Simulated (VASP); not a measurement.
Level of theory: PBEsol GGA, VASP's PBE PAW potentials (set 64) (plane waves; VASP).

VASP ran on this input.

**POSCAR**
```
K
1.0
 -2.6061491398   2.6061491398   2.6061491398
  2.6061491398  -2.6061491398   2.6061491398
  2.6061491398   2.6061491398  -2.6061491398
K
1
Direct
  0.0000000000   0.0000000000   0.0000000000
```

### KPOINTS
```
Automatic mesh
0
Gamma
9 9 9
0 0 0
```

**INCAR**
```
# general
SYSTEM = K
PREC   = Accurate
ENCUT  = 400   # plane-wave cut-off (eV)
LREAL  = F
LASPH  = T   # aspherical one-centre terms

# electronic loop
EDIFF  = 1E-8
NELM   = 100
ALGO   = Normal

# smearing
ISMEAR = 1   # Methfessel-Paxton
SIGMA  = 0.1   # width (eV)

# functional
GGA    = PS   # PBEsol

# ions
IBRION = 1   # quasi-Newton
NSW    = 30   # most ionic steps
ISIF   = 2
EDIFFG = -0.001   # ionic stop

# output
LWAVE  = F
LCHARG = F
```

POTCAR, in this order: K_sv (PBE.64 set). Program: vasp_std.

Output of the run:

**OSZICAR**
```
       N       E                     dE             d eps       ncg     rms          rms(c)
DAV:   1     0.366408133866E+02    0.36641E+02   -0.32961E+03   560   0.709E+02
DAV:   2    -0.199494365683E-01   -0.36661E+02   -0.36311E+02   560   0.194E+02
DAV:   3    -0.112670040676E+01   -0.11068E+01   -0.11068E+01   896   0.288E+01
DAV:   4    -0.113867625891E+01   -0.11976E-01   -0.11976E-01   872   0.289E+00
DAV:   5    -0.113896377470E+01   -0.28752E-03   -0.28752E-03   936   0.195E-01    0.205E+00
DAV:   6    -0.113692063421E+01    0.20431E-02   -0.36987E-03   936   0.501E-01    0.133E+00
DAV:   7    -0.113643279974E+01    0.48783E-03   -0.65765E-03   824   0.614E-01    0.912E-02
DAV:   8    -0.113643685676E+01   -0.40570E-05   -0.48005E-04   896   0.280E-01    0.314E-02
DAV:   9    -0.113645240106E+01   -0.15544E-04   -0.18576E-05   888   0.446E-02    0.247E-02
DAV:  10    -0.113645076975E+01    0.16313E-05   -0.78381E-06   936   0.246E-02    0.358E-03
DAV:  11    -0.113645051535E+01    0.25440E-06   -0.15913E-07   912   0.397E-03    0.616E-04
DAV:  12    -0.113645044779E+01    0.67560E-07   -0.78437E-09   808   0.607E-04    0.649E-05
DAV:  13    -0.113645046530E+01   -0.17513E-07   -0.63100E-10   640   0.170E-04    0.484E-05
DAV:  14    -0.113645046283E+01    0.24767E-08   -0.16535E-10   608   0.635E-05
   1 F= -.11364505E+01 E0= -.11362984E+01  d E =-.113645E+01
```

File OUTCAR:
```
------------------------ aborting loop because EDIFF is reached ----------------------------------------
  FORCE on cell =-STRESS in cart. coord.  units (eV):
  Direction    XX          YY          ZZ          XY          YZ          ZX
  --------------------------------------------------------------------------------------
  Total       -0.0033367     -0.0033367     -0.0033367      0.0000000     -0.0000000      0.0000000
  in kB       -0.0755046     -0.0755046     -0.0755046      0.0000000     -0.0000000      0.0000000
  external PRESSURE =      -0.0755046 kB  Pullay stress =       0.0000000 kB
  volume of cell :       70.80
      direct lattice vectors                 reciprocal lattice vectors
    -2.606149140  2.606149140  2.606149140     0.000000000  0.191853947  0.191853947
     2.606149140 -2.606149140  2.606149140     0.191853947  0.000000000  0.191853947
     2.606149140  2.606149140 -2.606149140     0.191853947  0.191853947  0.000000000
 POSITION                                       TOTAL-FORCE (eV/Angst)
 -----------------------------------------------------------------------------------
      0.00000      0.00000      0.00000         0.000000     -0.000000      0.000000
 -----------------------------------------------------------------------------------
    total drift:                               -0.000000     -0.000000      0.000000
  FREE ENERGIE OF THE ION-ELECTRON SYSTEM (eV)
  ---------------------------------------------------
  free  energy   TOTEN  =        -1.1364504628 eV

  energy  without entropy=       -1.1359941834  energy(sigma->0) =       -1.13629837

 reached required accuracy - stopping structural energy minimisation
```
(Selected blocks of OUTCAR.)

### OUTCAR
```
 val. band max:       -0.1483512010   @ k =  -0.3333   0.4444   0.1111

 cond. band min:      -0.0392216219   @ k =   0.4444   0.0000   0.0000


 Fermi energy:        -0.0946475335

 k-point     1 :       0.0000    0.0000    0.0000
  band No.  band energies     occupation
      1     -32.0548      2.00000
      2     -15.5612      2.00000
      3     -15.5612      2.00000
      4     -15.5612      2.00000
      5      -2.2980      2.00000
      6       4.2481      0.00000
      7       4.2481      0.00000
      8       4.2481      0.00000

 k-point     2 :       0.1111    0.0000    0.0000
  band No.  band energies     occupation
      1     -32.0543      2.00000
      2     -15.5706      2.00000
      3     -15.5643      2.00000
      4     -15.5612      2.00000
      5      -2.1399      2.00000
      6       3.9912      0.00000
      7       4.0518      0.00000
      8       4.3764      0.00000

 k-point     3 :       0.2222    0.0000    0.0000
  band No.  band energies     occupation
      1     -32.0528      2.00000
      2     -15.5941      2.00000
      3     -15.5722      2.00000
      4     -15.5612      2.00000
      5      -1.6790      2.00000
      6       3.1316      0.00000
      7       3.6567      0.00000
      8       4.7545      0.00000

 k-point     4 :       0.3333    0.0000    0.0000
  band No.  band energies     occupation
      1     -32.0511      2.00000
      2     -15.6205      2.00000
      3     -15.5810      2.00000
      4     -15.5612      2.00000
      5      -0.9550      2.00000
      6       2.0914      0.00000
      7       3.3082      0.00000
      8       5.0372      0.00000

 k-point     5 :       0.4444    0.0000    0.0000
  band No.  band energies     occupation
      1     -32.0500      2.00000
      2     -15.6375      2.00000
      3     -15.5868      2.00000
      4     -15.5612      2.00000
      5      -0.0392      0.20314
      6       1.0342     -0.00000
      7       3.1159      0.00000
...
```

The crystal is K in the bcc structure, a metal. The "val. band max" and "cond. band min" in the output are only the levels of the 9×9×9 mesh on either side of the Fermi energy, so the space between them is no band gap. It was relaxed first. The start is the result of an earlier pass.
